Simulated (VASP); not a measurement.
A VASP 6.6.1 single-point calculation on BaTe

INCAR

```
LCHARG = .FALSE.
PREC = Accurate
SIGMA = 0.01
LWAVE = .FALSE.
GGA = PS
ISMEAR = -5
NSW = 0
LASPH = .TRUE.
IBRION = -1
ISIF = 2
ENCUT = 520
NELM = 54
EDIFF = 1E-7
NBANDS = 15
LREAL = .FALSE.
```

KPOINTS

```
KPOINTS created by Atomic Simulation Environment
0
Gamma
1 1 1
0 0 0
```

POSCAR

```
Ba Te
 1.0000000000000000
     0.0000000000000000    3.5323868449000000    3.5323868449000000
     3.5323868449000000    0.0000000000000000    3.5323868449000000
     3.5323868449000000    3.5323868449000000    0.0000000000000000
 Ba  Te
   1   1
Cartesian
  0.0000000000000000  0.0000000000000000  0.0000000000000000
  3.5323868449000000  3.5323868449000000  3.5323868449000000
```

The recommended PBE PAW datasets give the neutral cell 16 valence electrons.

Command

```
mpirun -np 1 vasp_std
```

Standard output (part)

```
POSCAR found type information on POSCAR BaTe
 POSCAR found :  2 types and       2 ions
 LDA part: xc-table for (Slater+PW92), standard interpolation
|     EEEEEEE  RRRRRR   RRRRRR   OOOOOOO  RRRRRR      ###     ###     ###     |
|     E        R     R  R     R  O     O  R     R     ###     ###     ###     |
|     E        R     R  R     R  O     O  R     R     ###     ###     ###     |
|     EEEEE    RRRRRR   RRRRRR   O     O  RRRRRR       #       #       #      |
|     E        R    R   R    R   O     O  R    R      ###     ###     ###     |
|     EEEEEEE  R     R  R     R  OOOOOOO  R     R     ###     ###     ###     |
|     IBZKPT: tetrahedron method fails for NKPT<4. NKPT = 1                   |
|       ---->  I REFUSE TO CONTINUE WITH THIS SICK JOB ... BYE!!! <----       |
```

VASP stopped before the first electronic step.

Question: What is wrong with this input?

Answer: Tetrahedra on too few k points. VASP stopped before the first electronic step.

Time and hardware: the VASP run behind this (2 atoms in its input) lasted 0.4 s of wall time on one MPI rank of Intel Xeon 6975P-C. The host was shared with other jobs, which can slow a run.
